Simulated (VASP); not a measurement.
Runs of VASP 6.6.1 on NaAt. It takes space group Fm-3m (No. 225, cubic). The conventional cell has a = 6.567 Å, b = 6.567 Å, c = 6.567 Å, α = 90.00°, β = 90.00°, γ = 90.00°. Around Na (site symmetry m-3m) lie 6 At at 3.28 Å. At (site symmetry m-3m) has 6 Na at 3.28 Å as nearest neighbours. The cell comes from a database or a generator and needn't be the stable form of this composition.

```csv
level,cell,gap on the mesh (eV),pressure (GPa)
r2SCAN,"Fm-3m, 35.41 Å³/atom",3.27,(a)
PBE,"Fm-3m, 41.33 Å³/atom",2.34,-0.9
r2SCAN,"Fm-3m, 36.88 Å³/atom",3.19,(c)
r2SCAN,"Fm-3m, 37.62 Å³/atom",(b),-0.3
```

Alike in all rows: task single point; potentials or basis VASP PAW PBE potentials, release 64 (Na_pv, At); no spin polarisation; k mesh 6 × 6 × 6; cutoff (eV) 520; smearing gaussian 0.05 eV.

Q: Fill in the values left out.

A: (a) 0.7; (b) 3.16; (c) 0.0.

Caveats: spin-orbit coupling is left out, which moves the levels of the heavy elements; the PAW data sets were made with another functional, which shifts forces and pressure a little (some runs).

A k mesh can miss the band edges, and the runs leave out spin-orbit coupling on At.

Wall-clock times with 2 atoms in the input: PBE single point, 12 s; r2SCAN single point (3 runs), 36 to 44 s each. They ran on one MPI rank of Intel Xeon 6975P-C (Granite Rapids). Launch command: `mpirun -np 1 vasp_std > vasp.out`. This isn't a like-for-like benchmark. The hosts were shared with other jobs, which can slow a run.
